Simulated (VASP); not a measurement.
# Ti3Nb (Pm-3m) in VASP: further runs

Ti3Nb is run at these levels: PBEsol+D3(BJ); tasks: single point.

All numbers are computed with VASP 6.6.1; they aren't measurements. Logs are shortened: lines on timing, memory, paths and dates and some standing lists are left out, and cuts for length are marked.

### Step 1. The cell of the first run

Symmetry: Pm-3m, No. 221, cubic system. The conventional cell has a = 4.027 Å, b = 4.027 Å, c = 4.027 Å, α = 90.00°, β = 90.00°, γ = 90.00°. Within 3.8 Å of Nb (site symmetry m-3m) lie 12 Ti at 2.85 Å. Ti (site symmetry 4/mmm) has 4 Nb at 2.85 Å and 8 Ti at 2.85 Å within 3.8 Å.

### Step 2. Single point, PBEsol+D3(BJ)

Input file INCAR:

```
SYSTEM = Ti3Nb
PREC = Accurate ; ENCUT = 500
EDIFF = 1E-6 ; ISMEAR = 1
SIGMA = 0.05 ; LREAL = .False.
LASPH = .True. ; NELM = 120
ALGO = Normal ; ISIF = 2
LWAVE = .False. ; LCHARG = .False.
GGA = PS ; IVDW = 12
NBANDS = 32 ; GGA_COMPAT = .False.
```

Input file KPOINTS:

```
Automatic mesh
0
Gamma
  6 6 6
  0 0 0
```

Input file POSCAR:

```
Ti3Nb
1.0
    4.0270756000      0.0000000000      0.0000000000
    0.0000000000      4.0270756000      0.0000000000
    0.0000000000      0.0000000000      4.0270756000
Nb Ti
1 3
Direct
    0.0000000000      0.0000000000      0.0000000000
    0.0000000000      0.5000000000      0.5000000000
    0.5000000000      0.0000000000      0.5000000000
    0.5000000000      0.5000000000      0.0000000000
```

Potentials or basis: VASP PAW PBE potentials, release 64 (Nb_sv, Ti_sv).

The run is started by

```console
$ cat potpaw_PBE.64/Nb_sv/POTCAR potpaw_PBE.64/Ti_sv/POTCAR > POTCAR
$ mpirun -np 1 vasp_std > vasp.out
```

OUTCAR:

```text
SYSTEM = Ti3Nb
   PREC = Accurate
   ENCUT = 500
   EDIFF = 1E-6
   ISMEAR = 1
   LREAL = .False.
   LASPH = .True.
   NELM = 120
   ISIF = 2
   GGA = PS
   IVDW = 12
 IVDW          = 12

 ion  position               nearest neighbor table
   1  0.000  0.000  0.000-   2 2.85   3 2.85   4 2.85   2 2.85   3 2.85   2 2.85   4 2.85   2 2.85
                             3 2.85   4 2.85   3 2.85   4 2.85
   2  0.000  0.500  0.500-   1 2.85   3 2.85   4 2.85   1 2.85   4 2.85   1 2.85   3 2.85   1 2.85
                             3 2.85   4 2.85   4 2.85   3 2.85
   3  0.500  0.000  0.500-   1 2.85   2 2.85   4 2.85   1 2.85   4 2.85   2 2.85   4 2.85   4 2.85
                             1 2.85   2 2.85   1 2.85   2 2.85
   4  0.500  0.500  0.000-   1 2.85   2 2.85   3 2.85   2 2.85   3 2.85   1 2.85   3 2.85   3 2.85
                             1 2.85   2 2.85   2 2.85   1 2.85

  LATTYP: Found a simple cubic cell.
 ALAT       =     4.0270756000

  Lattice vectors:

 A1 = (   4.0270756000,   0.0000000000,   0.0000000000)
 A2 = (   0.0000000000,   4.0270756000,   0.0000000000)
 A3 = (   0.0000000000,   0.0000000000,   4.0270756000)

Analysis of symmetry for initial positions (statically):
=====================================================================
 Subroutine PRICEL returns:
 Original cell was already a primitive cell.

 Routine SETGRP: Setting up the symmetry group for a
 simple cubic supercell.

 Subroutine GETGRP returns: Found 48 space group operations
 (whereof 48 operations were pure point group operations)
 out of a pool of 48 trial point group operations.

The static configuration has the point symmetry O_h .

Analysis of symmetry for dynamics (positions and initial velocities):
=====================================================================
 Subroutine PRICEL returns:
 Original cell was already a primitive cell.

 Routine SETGRP: Setting up the symmetry group for a
 simple cubic supercell.

 Subroutine GETGRP returns: Found 48 space group operations
 (whereof 48 operations were pure point group operations)
 out of a pool of 48 trial point group operations.

The dynamic configuration has the point symmetry O_h .

 Subroutine INISYM returns: Found 48 space group operations
 (whereof 48 operations are pure point group operations),
 and found     1 'primitive' translations

----------------------------------------------------------------------------------------

                                     Primitive cell

  volume of cell :      65.3084

  direct lattice vectors                    reciprocal lattice vectors
     4.027075600  0.000000000  0.000000000     0.248319152  0.000000000  0.000000000
     0.000000000  4.027075600  0.000000000     0.000000000  0.248319152  0.000000000
     0.000000000  0.000000000  4.027075600     0.000000000  0.000000000  0.248319152

  length of vectors
     4.027075600  4.027075600  4.027075600     0.248319152  0.248319152  0.248319152

  position of ions in fractional coordinates (direct lattice)
     0.000000000  0.000000000  0.000000000
     0.000000000  0.500000000  0.500000000
     0.500000000  0.000000000  0.500000000
     0.500000000  0.500000000  0.000000000

  ion indices of the primitive-cell ions
   primitive index   ion index
                 1           1
                 2           2
                 3           3
                 4           4

----------------------------------------------------------------------------------------

 KPOINTS: Automatic mesh

Automatic generation of k-mesh.
 Grid dimensions read from file:
 generate k-points for:    6    6    6

 Generating k-lattice:

  Cartesian coordinates                     Fractional coordinates (reciprocal lattice)
     0.041386525  0.000000000  0.000000000     0.166666667  0.000000000  0.000000000
     0.000000000  0.041386525  0.000000000     0.000000000  0.166666667  0.000000000
     0.000000000  0.000000000  0.041386525     0.000000000  0.000000000  0.166666667

  Length of vectors
     0.041386525  0.041386525  0.041386525

  Shift w.r.t. Gamma in fractional coordinates (k-lattice)
     0.000000000  0.000000000  0.000000000

 Subroutine IBZKPT returns following result:
 ===========================================

 Found     20 irreducible k-points:

 Following reciprocal coordinates:
            Coordinates               Weight
  0.000000  0.000000  0.000000      1.000000
  0.166667  0.000000  0.000000      6.000000
  0.333333  0.000000  0.000000      6.000000
  0.500000  0.000000  0.000000      3.000000
  0.166667  0.166667  0.000000     12.000000
  0.333333  0.166667  0.000000     24.000000
[... 12 lines left out ...]
  0.500000  0.500000  0.333333      6.000000
  0.500000  0.500000  0.500000      1.000000
   k-points           NKPTS =     20   k-points in BZ     NKDIM =     20   number of bands    NBANDS=     32
   number of dos      NEDOS =    301   number of ions     NIONS =      4
   total plane-waves  NPLWV =  27000
   dimension x,y,z NGX =    30 NGY =   30 NGZ =   30
   dimension x,y,z NGXF=    60 NGYF=   60 NGZF=   60
   ions per type =               1   3
   NGX,Y,Z   is equivalent  to a cutoff of  12.38, 12.38, 12.38 a.u.
   NGXF,Y,Z  is equivalent  to a cutoff of  24.77, 24.77, 24.77 a.u.
 SYSTEM =  Ti3Nb
   PREC   = accura    normal or accurate (medium, high low for compatibility)
   ISTART =      0    job   : 0-new  1-cont  2-samecut
   ICHARG =      2    charge: 1-file 2-atom 10-const
   ISPIN  =      1    spin polarized calculation?
   LNONCOLLINEAR =      F non collinear calculations
   LSORBIT =      F    spin-orbit coupling
   LASPH  =      T    aspherical Exc in radial PAW
   ENCUT  =  500.0 eV  36.75 Ry    6.06 a.u.   7.34  7.34  7.34*2*pi/ulx,y,z
   NELM   =    120;   NELMIN=  2; NELMDL= -5     # of ELM steps
   EDIFF  = 0.1E-05   stopping-criterion for ELM
   LREAL  =      F    real-space projection
   EDIFFG = 0.1E-04   stopping-criterion for IOM
   NSW    =      0    number of steps for IOM
   IBRION =     -1    ionic relax: 0-MD 1-quasi-New 2-CG
   NFREE  =      0    steps in history (QN), initial steepest desc. (CG)
   ISIF   =      2    stress and relaxation
   ISYM   =      2    0-nonsym 1-usesym 2-fastsym
   POTIM  = 0.5000    time-step for ionic-motion
   TEBEG  =    0.0;   TEEND  =   0.0 temperature during run
   PSTRESS=    0.0 pullay stress
   NELECT =      49.0000    total number of electrons
   NUPDOWN=      -1.0000    fix difference up-down
   EMIN   =  10.00;   EMAX   =-10.00  energy-range for DOS
   EFERMI =   0.00;   METHOD = LEGACY
   ISMEAR =     1;   SIGMA  =   0.05  broadening in eV -4-tet -1-fermi 0-gaus
   EFERMI_NEDOS =   21; number of points for ismear=-14 and -15
   IALGO  =     38    algorithm
   IMIX   =      4    mixing-type and parameters
     AMIX     =   0.40;   BMIX     =  1.00
     AMIX_MAG =   1.60;   BMIX_MAG =  1.00
  volume/ion in A,a.u.               =      16.33       110.18
  Fermi-wavevector in a.u.,A,eV,Ry     =   1.487592  2.811141 30.108727  2.212929
  Thomas-Fermi vector in A             =   2.600733
   LORBIT       =      0    0 simple, 1 ext, 2 COOP (PROOUT), +10 PAW based schemes
   GGA     = PS    functional components
   LHFCALC =     F    Hartree Fock is set to
   AEXX    =    0.0000 exact exchange contribution
   IVDW    =    12    specifies the selected vdW correction
   LEPSILON=     F    determine dielectric tensor
   LRPA    =     F    only Hartree local field effects (RPA)
 non-spin polarized calculation
 Methfessel and Paxton  Order N= 1 SIGMA  =   0.05
  energy-cutoff  :      500.00
  volume of cell :       65.31
 maximum number of plane-waves:      1675
 NGX is ok and might be reduce to    30
   NGX = 15   NGY = 15   NGZ = 15

 number of electron      48.9999990 magnetization

 Free energy of the ion-electron system (eV)
  ---------------------------------------------------
  ext. energy  EPLUGINS =         0.00000000
  ---------------------------------------------------
  free energy    TOTEN  =       -35.59578722 eV

  energy without entropy =      -35.59587160  energy(sigma->0) =      -35.59581535

 E-fermi :   9.8175     XC(G=0): -12.2526

 val. band max:        9.7913925873   @ k =   0.3333   0.3333   0.1667
 cond. band min:       9.8306967048   @ k =   0.5000   0.5000   0.1667
 fundamental gap:      0.0393041175
 Fermi energy:         9.8174536653

 k-point     1 :       0.0000    0.0000    0.0000
  band No.  band energies     occupation
      1     -46.6106      2.00000
      2     -46.4432      2.00000
      3     -46.4432      2.00000
      4     -44.3719      2.00000
      5     -23.2101      2.00000
      6     -23.2101      2.00000
[... 24 lines left out ...]
     31      13.1987      0.00000
     32      13.5469      0.00000

 k-point     2 :       0.1667    0.0000    0.0000
  band No.  band energies     occupation
      1     -46.6000      2.00000
      2     -46.4528      2.00000
      3     -46.4432      2.00000
      4     -44.3732      2.00000
      5     -23.1834      2.00000
      6     -23.1834      2.00000
[... 24 lines left out ...]
     31      12.5553      0.00000
     32      13.2455      0.00000

 k-point     3 :       0.3333    0.0000    0.0000
  band No.  band energies     occupation
      1     -46.5727      2.00000
      2     -46.4780      2.00000
      3     -46.4429      2.00000
      4     -44.3757      2.00000
      5     -23.1155      2.00000
      6     -23.1155      2.00000
[... 24 lines left out ...]
     31      12.3776      0.00000
     32      12.7887      0.00000

 k-point     4 :       0.5000    0.0000    0.0000
  band No.  band energies     occupation
      1     -46.5504      2.00000
      2     -46.4992      2.00000
      3     -46.4427      2.00000
      4     -44.3770      2.00000
      5     -23.0636      2.00000
      6     -23.0636      2.00000
[... 514 lines left out ...]
     31      10.8030     -0.00000
     32      10.8668      0.00000

 k-point    19 :       0.5000    0.5000    0.3333
  band No.  band energies     occupation
      1     -46.4955      2.00000
      2     -46.4955      2.00000
      3     -46.4955      2.00000
      4     -44.3776      2.00000
      5     -23.3007      2.00000
      6     -23.2010      2.00000
[... 24 lines left out ...]
     31      10.6524     -0.00000
     32      10.7039     -0.00000

 k-point    20 :       0.5000    0.5000    0.5000
  band No.  band energies     occupation
      1     -46.4953      2.00000
      2     -46.4953      2.00000
      3     -46.4953      2.00000
      4     -44.3771      2.00000
      5     -23.3427      2.00000
      6     -23.2219      2.00000
[... 24 lines left out ...]
     31      10.9895      0.00000
     32      10.9895      0.00000

------------------------ aborting loop because EDIFF is reached ----------------------------------------

 Edisp (eV)   -2.73481

 E8    (eV) :    -1.9217

  FORCE on cell =-STRESS in cart. coord.  units (eV):
  Direction    XX          YY          ZZ          XY          YZ          ZX
  --------------------------------------------------------------------------------------
  -------------------------------------------------------------------------------------
  Total      -0.78189    -0.78189    -0.78189    -0.00000    -0.00000    -0.00000
  in kB     -19.18181   -19.18181   -19.18181    -0.00000    -0.00000    -0.00000
  external pressure =      -19.18 kB  Pullay stress =        0.00 kB

 VOLUME and BASIS-vectors are now :
 -----------------------------------------------------------------------------
  energy-cutoff  :      500.00
  volume of cell :       65.31
      direct lattice vectors                 reciprocal lattice vectors
     4.027075600  0.000000000  0.000000000     0.248319152  0.000000000  0.000000000
     0.000000000  4.027075600  0.000000000     0.000000000  0.248319152  0.000000000
     0.000000000  0.000000000  4.027075600     0.000000000  0.000000000  0.248319152

 POSITION                                       TOTAL-FORCE (eV/Angst)
 -----------------------------------------------------------------------------------
      0.00000      0.00000      0.00000         0.000000      0.000000      0.000000
      0.00000      2.01354      2.01354         0.000000      0.000000      0.000000
      2.01354      0.00000      2.01354         0.000000      0.000000      0.000000
      2.01354      2.01354      0.00000         0.000000      0.000000      0.000000
 -----------------------------------------------------------------------------------
    total drift:                                0.000000      0.000000     -0.000000

  FREE ENERGIE OF THE ION-ELECTRON SYSTEM (eV)
  ---------------------------------------------------
  free  energy   TOTEN  =       -38.3305979499 eV

  energy  without entropy=      -38.3306823239  energy(sigma->0) =      -38.33062607
```

Run time: 44 s. Hardware: 1 thread of AMD EPYC 7R43 (Zen 3), shared host; peak memory 0.16 GiB.

What came out:

| Item | Value |
| --- | --- |
| Free energy | -38.3306 eV |
| Pressure | -1.9 GPa |
| Dispersion energy per atom | -0.684 eV |

Levels at points of the mesh, in eV from the Fermi level:
| k point | band 21 | band 22 | band 23 | band 24 | band 25 | band 26 | band 27 | band 28 |
| --- | --- | --- | --- | --- | --- | --- | --- | --- |
| (0.00, 0.00, 0.00) | -2.47 | -2.47 | -2.47 | 0.69 | 0.69 | 0.69 | 2.66 | 2.66 |
| (0.50, 0.00, 0.00) | -1.41 | -0.98 | -0.98 | -0.82 | -0.37 | -0.37 | 1.03 | 1.10 |
| (0.50, 0.50, 0.00) | -0.96 | -0.96 | -0.74 | -0.53 | -0.40 | -0.23 | -0.20 | -0.20 |
| (0.50, 0.50, 0.50) | 0.29 | 0.29 | 0.55 | 0.55 | 0.55 | 0.63 | 0.63 | 0.63 |

Caveat: three body term missing; the PAW data sets were made with another functional, which shifts forces and pressure a little; pairwise dispersion overbinds metals, which lowers pressure and volume.

(Part 1 of 2 ends here.)
